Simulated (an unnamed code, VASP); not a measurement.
**PtSe2 in two plane-wave programs**

Aim: how closely do two programs agree when they are given the same cell, functional and k mesh? The cell is generated by rule, not measured, and may not be a known phase. The cell is taken from a series of runs on this material, whose earlier steps may have relaxed, scaled, displaced or heated it; both programs get it as it stands.

Calculated with the unnamed code; plane waves, with VASP 6.6.1 beside it; LDA.

## 1. Starting point

Symmetry: P4_2/mnm, No. 136, tetragonal system. The conventional cell has a = 6.070 Å, b = 6.070 Å, c = 3.915 Å, α = 90.00°, β = 90.00°, γ = 90.00°. Pt has 6 Se at 2.58 to 2.62 Å nearest. Nearest to Se lie 3 Pt at 2.58 to 2.62 Å. Farther neighbours and most contacts between anions are not listed.

## 2. VASP: single point, LDA, pair 1

With cell and atoms fixed, the geometry can't cause a difference; cores, projectors, grids and the points listed under the comparison can.

Lines of VASP's logs that name or quote its potential files are left out.

Input file INCAR:

```
SYSTEM = PtSe2
PREC = Accurate
ENCUT = 500
EDIFF = 1E-06
NELM = 120
ISMEAR = 0
SIGMA = 0.1
LREAL = .FALSE.
ALGO = Normal
GGA = PW92
NBANDS = 28
LASPH = .TRUE.
LORBIT = 11
LWAVE = .FALSE.
LCHARG = .FALSE.
ISIF = 2
GGA_COMPAT = .FALSE.
KPAR = 2
```

Input file POSCAR:

```
PtSe2
1.0
    6.0696500000      0.0000000000      0.0000000000
    0.0000000000      6.0696500000      0.0000000000
    0.0000000000      0.0000000000      3.9149200000
Pt Se
2 4
Direct
    0.0000000000      0.0000000000      0.0000000000
    0.5000000000      0.5000000000      0.5000000000
    0.3050000000      0.3050000000      0.0000000000
    0.6950000000      0.6950000000      0.0000000000
    0.8050000000      0.1950000000      0.5000000000
    0.1950000000      0.8050000000      0.5000000000
```

Input file KPOINTS:

```
Automatic mesh
0
Gamma
4 4 6
0 0 0
```

PAW data sets: Pt and Se (LDA family, release 64).

Launch:

```console
> mpirun -np 2 vasp_std
```

Numbers of over 12 decimals in the logs are rounded to 6 here.

What it wrote:

```text
[banner, memory and clock lines left out]
running    2 mpi-ranks, on    1 nodes
 distrk:  each k-point on    1 cores,    2 groups
 distr:  one band on    1 cores,    1 groups

 POSCAR found type information on POSCAR PtSe
 POSCAR found :  2 types and       6 ions
|                                                                             |
|               ----> ADVICE to this user running VASP <----                  |
|                                                                             |
|     You enforced a specific xc type in the INCAR file but a different       |
|     [... a line on the potential file left out ...]
|     I HOPE YOU KNOW WHAT YOU ARE DOING!                                     |
|                                                                             |

 LDA part: xc-table for (Slater(with rela. corr.)+PW92), standard interpolation
 POSCAR, INCAR and KPOINTS ok, starting setup
 FFT: planning ... GRIDC
 FFT: planning ... GRID_SOFT
 FFT: planning ... GRID
 WAVECAR not read
 entering main loop
       N       E                     dE             d eps       ncg     rms          rms(c)
DAV:   1     0.243153175620E+03    0.24315E+03   -0.19033E+04  1344   0.132E+03
DAV:   2    -0.176174662076E+02   -0.26077E+03   -0.25448E+03  1696   0.247E+02
DAV:   3    -0.329231584852E+02   -0.15306E+02   -0.14911E+02  1560   0.601E+01
DAV:   4    -0.332278916807E+02   -0.30473E+00   -0.30239E+00  1568   0.903E+00
DAV:   5    -0.332334494189E+02   -0.55577E-02   -0.55550E-02  1556   0.118E+00    0.153E+01
DAV:   6    -0.325006058300E+02    0.73284E+00   -0.18382E+01  1416   0.283E+01    0.132E+01
DAV:   7    -0.314388413275E+02    0.10618E+01   -0.33864E+00  1388   0.143E+01    0.531E+00
DAV:   8    -0.314329169947E+02    0.59243E-02   -0.61827E-01  1404   0.387E+00    0.177E+00
DAV:   9    -0.314002158185E+02    0.32701E-01   -0.93266E-02  1452   0.232E+00    0.523E-01
DAV:  10    -0.313994559107E+02    0.75991E-03   -0.10776E-02  1444   0.465E-01    0.181E-01
DAV:  11    -0.313991588633E+02    0.29705E-03   -0.10569E-03  1496   0.215E-01    0.210E-02
DAV:  12    -0.313991709556E+02   -0.12092E-04   -0.10714E-04  1460   0.592E-02    0.153E-02
DAV:  13    -0.313991701896E+02    0.76598E-06   -0.50865E-06  1464   0.130E-02
   1 F= -.31399170E+02 E0= -.31373976E+02  d E =-.503892E-01
```

OUTCAR, selected parts (step 2):

```text
ion  position               nearest neighbor table
   1  0.000  0.000  0.000-   5 2.58   6 2.58   5 2.58   6 2.58   3 2.62   4 2.62
   2  0.500  0.500  0.500-   3 2.58   4 2.58   3 2.58   4 2.58   5 2.62   6 2.62
   3  0.305  0.305  0.000-   2 2.58   2 2.58   1 2.62
   4  0.695  0.695  0.000-   2 2.58   2 2.58   1 2.62
   5  0.805  0.195  0.500-   1 2.58   1 2.58   2 2.62
   6  0.195  0.805  0.500-   1 2.58   1 2.58   2 2.62

  LATTYP: Found a simple tetragonal cell.
 ALAT       =     6.0696500000
 C/A-ratio  =     0.6449992998

 Subroutine GETGRP returns: Found 16 space group operations
 (whereof  8 operations were pure point group operations)

The static configuration has the point symmetry D_2h.
 The point group associated with its full space group is D_4h.

 Found     24 irreducible k-points:

   k-points           NKPTS =     24   k-points in BZ     NKDIM =     24   number of bands    NBANDS=     28

   dimension x,y,z NGX =    48 NGY =   48 NGZ =   30
   dimension x,y,z NGXF=    96 NGYF=   96 NGZF=   60

   ENCUT  =  500.0 eV  36.75 Ry    6.06 a.u.  11.07 11.07  7.14*2*pi/ulx,y,z

   NELECT =      44.0000    total number of electrons

 k-points in reciprocal lattice and weights: Automatic mesh
   0.00000000  0.00000000  0.00000000       0.010
   0.25000000  0.00000000  0.00000000       0.042
   0.50000000  0.00000000  0.00000000       0.021
   0.25000000  0.25000000  0.00000000       0.042
   0.50000000  0.25000000  0.00000000       0.042
   0.50000000  0.50000000  0.00000000       0.010
   0.00000000  0.00000000  0.16666667       0.021
   0.25000000  0.00000000  0.16666667       0.083
   0.50000000  0.00000000  0.16666667       0.042
[...]
0.50000000  0.25000000  0.50000000       0.042
   0.50000000  0.50000000  0.50000000       0.010

 average (electrostatic) potential at core
       1 -70.4399       2 -70.4399       3 -60.8144       4 -60.8144       5 -60.8144
       6 -60.8144

 E-fermi :   3.8462

 k-point     1 :       0.0000    0.0000    0.0000
  band No.  band energies     occupation
    ...
     16       1.0064      2.00000
     17       1.3644      2.00000
     18       2.1502      2.00000
     19       3.2661      2.00000
     20       3.2672      2.00000
     21       3.9295      0.23853
     22       3.9295      0.23853
     23       4.4083      0.00000
     24       5.4147      0.00000
     25       6.0475      0.00000
    ...

 k-point     2 :       0.2500    0.0000    0.0000
  band No.  band energies     occupation
    ...
     17       1.8688      2.00000
     18       2.3773      2.00000
     19       3.1251      2.00000
     20       3.1474      2.00000
     21       3.2350      2.00000
     22       4.0702      0.00153
     23       4.4756      0.00000
     24       5.8512      0.00000
     25       5.9530      0.00000
     26       6.1563      0.00000
    ...

 k-point     3 :       0.5000    0.0000    0.0000
  band No.  band energies     occupation
    ...
     18       2.6253      2.00000
     19       2.6959      2.00000
     20       2.6959      2.00000
     21       3.4582      2.00000
     22       3.4582      2.00000
     23       5.5713      0.00000
     24       5.5713      0.00000
     25       5.7847      0.00000
     26       5.7847      0.00000
     27       8.5390      0.00000
    ...

  Total       -9.8663982     -9.8663982     -8.6889186      0.0000000      0.0000000      0.0000000
  in kB     -109.6021396   -109.6021396    -96.5219582      0.0000000      0.0000000      0.0000000
  external PRESSURE =    -105.2420791 kB  Pullay stress =       0.0000000 kB

  energy-cutoff  :      500.00
  volume of cell :      144.23
      direct lattice vectors                 reciprocal lattice vectors
     6.069650000  0.000000000  0.000000000     0.164754146  0.000000000  0.000000000
     0.000000000  6.069650000  0.000000000     0.000000000  0.164754146  0.000000000
     0.000000000  0.000000000  3.914920000     0.000000000  0.000000000  0.255433061

 POSITION                                       TOTAL-FORCE (eV/Angst)
 -----------------------------------------------------------------------------------
      0.00000      0.00000      0.00000         0.000000     -0.000000      0.000000
      3.03483      3.03483      1.95746         0.000000     -0.000000      0.000000
      1.85124      1.85124      0.00000         0.310624      0.310624     -0.000000
      4.21841      4.21841      0.00000        -0.310624     -0.310624      0.000000
      4.88607      1.18358      1.95746         0.310624     -0.310624      0.000000
      1.18358      4.88607      1.95746        -0.310624      0.310624     -0.000000
 -----------------------------------------------------------------------------------
    total drift:                                0.000000     -0.000000     -0.000000

  FREE ENERGIE OF THE ION-ELECTRON SYSTEM (eV)
  ---------------------------------------------------
  free  energy   TOTEN  =       -31.3991701896 eV

  energy  without entropy=      -31.3487809929  energy(sigma->0) =      -31.37397559

 total charge
# of ion       s       p       d       tot
------------------------------------------
    1        0.617   0.521   8.025   9.162
    2        0.617   0.521   8.025   9.162
    3        1.493   2.155   0.049   3.697
    4        1.493   2.155   0.049   3.697
    5        1.493   2.155   0.049   3.697
    6        1.493   2.155   0.049   3.697
--------------------------------------------------
tot          7.205   9.662  16.246  33.112

[... 3 further parts left out ...]
```

The run ends at a pressure of -10.52 GPa, with forces up to 0.44 eV/Å.

## 3. The unnamed code: single point, LDA, pair 1

The unnamed code runs on its default PAW (the set named soft_2) files.

The same cell, functional (in two slightly different forms), mesh and smearing now go to the unnamed code, which takes its cutoff from its data sets.

Input file input.yaml:

```yaml
crystal:
  lattice:
    - [6.06965, 0.0, 0.0]
    - [0.0, 6.06965, 0.0]
    - [0.0, 0.0, 3.91492]
  atoms:
    - { symbol: Pt, position: [0.0, 0.0, 0.0] }
    - { symbol: Pt, position: [0.5, 0.5, 0.5] }
    - { symbol: Se, position: [0.305, 0.305, 0.0] }
    - { symbol: Se, position: [0.695, 0.695, 0.0] }
    - { symbol: Se, position: [0.805, 0.195, 0.5] }
    - { symbol: Se, position: [0.195, 0.805, 0.5] }
kpoints:
  mp_grid: { grid: [4, 4, 6] }
hamiltonian:
  xc: lda
scf:
  occupations: { method: gaussian, width: 0.1 }
output:
  forces: true
  stress: true
  eigenvalues: true
```

Launch:

```console
> dft run input.yaml --threads 8 --pin off --max-ram 14336MiB --backend cpu --events-out ev --progress --plain --runs-dir out
```

What it wrote:

```text
Engine: dft, aarch64-unknown-linux-gnu
Pseudopotentials: kind: paw
Pseudopotential: Pt, paw, valence charge 18, recommended cutoff 420 eV (normal), Pt.paw
Pseudopotential: Se, paw, valence charge 16, recommended cutoff 420 eV (normal), Se.paw
Functional definition: SPW92
  exchange = slater_x
  correlation = pw_c
Crystal: 6 atoms, lattice volume = 144.228 Å³
Basis set: ecut = 420 eV, 2817 PW (Γ)
Bands: 60, of which v1, the nominal top of the filled ones, is band 50 counted from 1 (49 counted from 0)
Symmetry: 16 space group operations
Space group: P42/mnm (ITA 136), of the structure as read, at distance tolerance 5.2e-5 Å
k-points: 24 of 96
Non-local potential: Pt, projectors of the file, l = 0: 3, l = 1: 2, l = 2: 2, l = 3: 1
Non-local potential: Se, projectors of the file, l = 0: 2, l = 1: 2, l = 2: 3, l = 3: 1
PAW form: soft (Blöchl's): semilocal exchange-correlation on the pseudo side does not see the compensation charge
PAW frozen core: Pt, regenerated for the run's functional, and the local potential with it (the file was generated under x = pbe(κ = 0.804, μ = 0.219515), c = pbe(β = 0.066725))
PAW frozen core: Se, regenerated for the run's functional, and the local potential with it (the file was generated under x = pbe(κ = 0.804, μ = 0.219515), c = pbe(β = 0.066725))
PAW one-centre angular grid: Pt, 590 points (default); XC on 64 Gauss nodes
PAW one-centre angular grid: Se, 590 points (default); XC on 64 Gauss nodes
Initial density: superposition of atomic densities (neutral atoms: chi_scale 0, normalization atom), corrected by the library's trained network
Initial wavefunctions: pseudopotential atomic-orbital guess
Functional: x = slater, c = lda
SCF iter   1: F=—  HF=-46022.754714 eV  |F-HF|=—  |Δ(HF+E_count)|=         —  Δρ=6.80e-3  dr2=5.03e-2  ethr=1.77e-3  ⟨swp⟩=5.8  Hψ=4889  notcnv=0  defer=14
preconditioner: auto → LDOS  [metal: Δε(μ)=0.021 eV  Ē_g=9.233 eV  σ=0.100 eV  W_gap=0.12  n_scr=38 (ndim 8)  ℏωp=20.5 eV  f_vac=0.094  D(μ)=10.14/eV (n_scr^D=112)  β→1.0]
SCF iter   2: F=—  HF=-46022.748543 eV  |F-HF|=—  |Δ(HF+E_count)|=   6.17e-3  Δρ=3.12e-3  dr2=1.15e-2  ethr=5.03e-5  ⟨swp⟩=2.9  Hψ=2926  notcnv=0  defer=36
SCF iter   3: F=—  HF=-46022.746101 eV  |F-HF|=—  |Δ(HF+E_count)|=   2.44e-3  Δρ=1.66e-3  dr2=7.43e-3  ethr=1.15e-5  ⟨swp⟩=2.0  Hψ=2347  notcnv=0  defer=36
SCF iter   4: F=—  HF=-46022.744904 eV  |F-HF|=—  |Δ(HF+E_count)|=   1.20e-3  Δρ=8.78e-4  dr2=1.99e-3  ethr=7.43e-6  ⟨swp⟩=1.9  Hψ=1612  notcnv=0  defer=36
SCF iter   5: F=—  HF=-46022.744562 eV  |F-HF|=—  |Δ(HF+E_count)|=   3.42e-4  Δρ=3.09e-4  dr2=2.46e-4  ethr=1.99e-6  ⟨swp⟩=1.0  Hψ=1332  notcnv=0  defer=36
SCF iter   6: F=—  HF=-46022.744522 eV  |F-HF|=—  |Δ(HF+E_count)|=   4.05e-5  Δρ=5.24e-5  dr2=6.58e-6  ethr=2.46e-7  ⟨swp⟩=2.4  Hψ=2017  notcnv=0  defer=36
SCF iter   7: F=—  HF=-46022.744521 eV  |F-HF|=—  |Δ(HF+E_count)|=   2.60e-7  Δρ=2.43e-5  dr2=1.54e-6  ethr=6.58e-9  ⟨swp⟩=2.0  Hψ=2348  notcnv=0  defer=36
SCF iter   8: F=-46022.744521 eV  HF=-46022.744521 eV  |F-HF|=3.12e-8  |Δ(HF+E_count)|=   5.13e-7  Δρ=5.48e-6  dr2=6.66e-8  ethr=1.00e-10  ⟨swp⟩=7.7  Hψ=6867  notcnv=0
SCF 1 converged in 8 iterations: F = -46022.744521 eV  dr2 = 6.66e-8
  greatest PAW one-centre occupation: 1.000 electrons in one spin orbital (limit 2), on the Se atom at site 3 (counted from 0), in its partial waves of l = 2
SCF converged after 8 iterations
Free energy (F): -46022.744521 eV
Harris-Foulkes:  -46022.744521 eV  (|F-HF|=3.12e-8)
Internal energy: -46022.694151 eV  (E = F + TS)
E sigma→0 (E₀):  -46022.719336 eV
Entropy (-TS):   -0.050370 eV (-8.395 meV/atom)
Fermi energy:    9.315738 eV
--- Per-component energies (eV) ---
  E_band       = -2230.771324
  E_kinetic    = 1738.576375
  E_local      = -14752.582148  (includes V_loc(G=0)·N_el)
  E_nonlocal   = -1936.718472
  E_hartree    = 6726.991426
  E_xc         = -927.512349
  E_vxc        = -989.559462  (∫ρ·V_xc dr)
  E_paw        = -25667.483121  (= ΣΔE_a)
  E_vpaw       = 255.547207  (= ΣTr[D̂ρ^β])
  E_aug_tail   = -0.002052  (compensation charges beyond the density's cutoff)
  E_ewald      = -11213.760998
  E_core_change = 9.797188  (= ΣΔE_core)
  E_smearing   = -0.050370  (= −TS)
  E_closure    = -0.000000  (closes the sum)
  Σ components = -46022.744521   (vs F -46022.744521, Δ=0.00e0)
--- Forces (eV/Å), atoms counted from 1 ---
  atom   1  Pt     0.00000000    -0.00000000     0.00000000
  atom   2  Pt     0.00000000     0.00000000    -0.00000000
  atom   3  Se     0.31922147     0.31922147    -0.00000000
  atom   4  Se    -0.31922147    -0.31922147     0.00000000
  atom   5  Se     0.31922147    -0.31922147    -0.00000000
  atom   6  Se    -0.31922147     0.31922147     0.00000000
  max |Σ_I F_I| component: 5.55e-17 eV/Å
--- Stress (GPa, compression-positive) ---
      -11.091778      -0.000000      -0.000000
       -0.000000     -11.091778      -0.000000
       -0.000000      -0.000000      -9.842352
  P = ⅓ Tr σ = -10.6753 GPa (-106.753 kbar)
--- Band table (eV; the first three rows and the last of 24) ---
  k-point 0: bands = [... 46 lower, 8.7302, 8.7424, 9.3956, 9.3956, 9.8728, 10.8469, 11.5226, 11.5226, ... 6 higher]
  k-point 1: bands = [... 46 lower, 8.4847, 8.6856, 9.3074, 9.3074, 9.5035, 10.7771, 10.7771, 10.8867, ... 6 higher]
  k-point 2: bands = [... 46 lower, 8.5485, 8.8090, 8.9998, 9.1132, 9.1132, 9.9091, 10.3394, 10.3394, ... 6 higher]
  k-point 23: bands = [... 46 lower, 8.9835, 8.9835, 9.2252, 9.2252, 10.0020, 10.0020, 10.2317, 10.2317, ... 6 higher]
```

It took 3.5 s on 8 threads of Arm Neoverse N1, shared host; peak memory 0.7 GiB.

The run ends at a pressure of -10.68 GPa, with forces up to 0.45 eV/Å.

## 4. Comparison

Known differences besides the potentials themselves: the data sets hold 100 valence electrons in the unnamed code (on its default PAW (the set named soft_2) files) and 44 in VASP; the cutoff is 420 eV in the unnamed code and 500 eV in VASP; VASP's log shows a relativistic correction to its local exchange, the unnamed code's none. Total energies have different zeros and are not compared.

Compared:

```tsv
quantity	unnamed code	VASP	difference
pressure (GPa)	-10.68	-10.52	-0.15
```

Forces (eV/Å; atoms numbered as in POSCAR):

```tsv
atom	unnamed code x, y, z	VASP x, y, z
Pt1	0.000, 0.000, 0.000	0.000, 0.000, 0.000
Pt2	0.000, 0.000, 0.000	0.000, 0.000, 0.000
Se3	0.319, 0.319, 0.000	0.311, 0.311, 0.000
Se4	-0.319, -0.319, 0.000	-0.311, -0.311, 0.000
Se5	0.319, -0.319, 0.000	0.311, -0.311, 0.000
Se6	-0.319, 0.319, 0.000	-0.311, 0.311, 0.000
```

The forces differ by 5.7 meV/Å r.m.s., which is 2.8 % of the r.m.s. force of 0.207 eV/Å (both taken over all components).

## 5. VASP: single point, LDA, pair 2

With cell and atoms fixed, the geometry can't cause a difference; cores, projectors, grids and the points listed under the comparison can. This pair takes another cell of the material, with 12 atoms against 6 for the pair before.

Edit INCAR of step 2 so:

```diff
@@ -5,4 +5,4 @@
 NELM = 120
-ISMEAR = 0
-SIGMA = 0.1
+ISMEAR = 1
+SIGMA = 0.2
 LREAL = .FALSE.
@@ -10,3 +10,3 @@
 GGA = PW92
-NBANDS = 28
+NBANDS = 56
 LASPH = .TRUE.
```

Input file POSCAR:

```
PtSe2
1.0
    0.0000000000      0.0000000000     -3.9630057640
   -5.6340289577     -5.6340289577      0.0000000000
   -5.6340289577      5.6340289577      0.0000000000
Pt Se
4 8
Direct
    0.0000000000      0.5000000000      0.5000000000
    0.0000000000      0.0000000000      0.0000000000
    0.5000000000      0.0000000000      0.5000000000
    0.5000000000      0.5000000000      0.0000000000
    0.0000000000      0.1901285760      0.5000000000
    0.0000000000      0.6901285760      0.0000000000
    0.0000000000      0.8098714240      0.5000000000
    0.0000000000      0.3098714240      0.0000000000
    0.5000000000      0.0000000000      0.1901285760
    0.5000000000      0.5000000000      0.6901285760
    0.5000000000      0.0000000000      0.8098714240
    0.5000000000      0.5000000000      0.3098714240
```

Input file KPOINTS:

```
Automatic mesh
0
Gamma
10 6 6
0 0 0
```

Launch:

```console
> mpirun -np 2 vasp_std
```

What it wrote:

```text
[banner, memory and clock lines left out]
running    2 mpi-ranks, on    1 nodes
[...]
[... a notice as in an earlier step ...]

 LDA part: xc-table for (Slater(with rela. corr.)+PW92), standard interpolation
 POSCAR, INCAR and KPOINTS ok, starting setup
[...]
entering main loop
       N       E                     dE             d eps       ncg     rms          rms(c)
DAV:   1     0.503348490142E+03    0.50335E+03   -0.38987E+04  6736   0.136E+03
DAV:   2    -0.305279766171E+02   -0.53388E+03   -0.51481E+03  7896   0.262E+02
DAV:   3    -0.673408849340E+02   -0.36813E+02   -0.35582E+02  7944   0.656E+01
DAV:   4    -0.681193818298E+02   -0.77850E+00   -0.77314E+00  7840   0.101E+01
[...]
DAV:  11    -0.642039209538E+02    0.33227E-04   -0.80843E-04  7800   0.163E-01    0.577E-02
DAV:  12    -0.642038989204E+02    0.22033E-04   -0.18211E-04  7432   0.778E-02    0.693E-03
DAV:  13    -0.642038991045E+02   -0.18406E-06   -0.47560E-06  7032   0.864E-03
   1 F= -.64203899E+02 E0= -.64202167E+02  d E =-.519692E-02
```

From OUTCAR (step 5):

```text
  Total        0.3858184      0.3858184      0.5194172     -0.0000000      0.0000000      0.0000000
  in kB        2.4569746      2.4569746      3.3077605     -0.0000000      0.0000000      0.0000000
  external PRESSURE =       2.7405699 kB  Pullay stress =       0.0000000 kB

 POSITION                                       TOTAL-FORCE (eV/Angst)
 -----------------------------------------------------------------------------------
     -5.63403      0.00000      0.00000        -0.000000     -0.000000     -0.000000
      0.00000      0.00000      0.00000        -0.000000     -0.000000     -0.000000
     -2.81701      2.81701     -1.98150        -0.000000     -0.000000     -0.000000
     -2.81701     -2.81701     -1.98150        -0.000000     -0.000000     -0.000000
     -3.88820      1.74582      0.00000        -0.013353     -0.013353     -0.000000
     -3.88820     -3.88820      0.00000        -0.013353     -0.013353      0.000000
     -7.37985     -1.74582      0.00000         0.013353      0.013353      0.000000
     -1.74582     -1.74582      0.00000         0.013353      0.013353      0.000000
     -1.07119      1.07119     -1.98150        -0.013353      0.013353      0.000000
     -6.70522      1.07119     -1.98150        -0.013353      0.013353      0.000000
     -4.56284      4.56284     -1.98150         0.013353     -0.013353      0.000000
     -4.56284     -1.07119     -1.98150         0.013353     -0.013353      0.000000
 -----------------------------------------------------------------------------------
    total drift:                               -0.000000     -0.000000     -0.000000

  FREE ENERGIE OF THE ION-ELECTRON SYSTEM (eV)
  ---------------------------------------------------
  free  energy   TOTEN  =       -64.2038991045 eV

  energy  without entropy=      -64.1987021802  energy(sigma->0) =      -64.20216680

[... 3 further parts left out ...]
[key lines of the parts left out:]
E-fermi :   5.4955
```

The run ends at a pressure of 0.27 GPa, with forces up to 0.019 eV/Å.

(Part 1 of 2 ends here.)

[Lines on the potential files, build, host, timing and source positions are cut from VASP's logs without a mark.]

[Logs are printed without paths, hosts, clocks, repeated set-up lines and the standing remarks that a program may print on its own settings, such as how far it seeks lower states.]

[Hosts, paths, dates, database ids (printed as entryN), source tags and the programs' standing remarks are cut or masked in the printed files.]

[VASP runs that did not converge can be left out without a line of their own.]
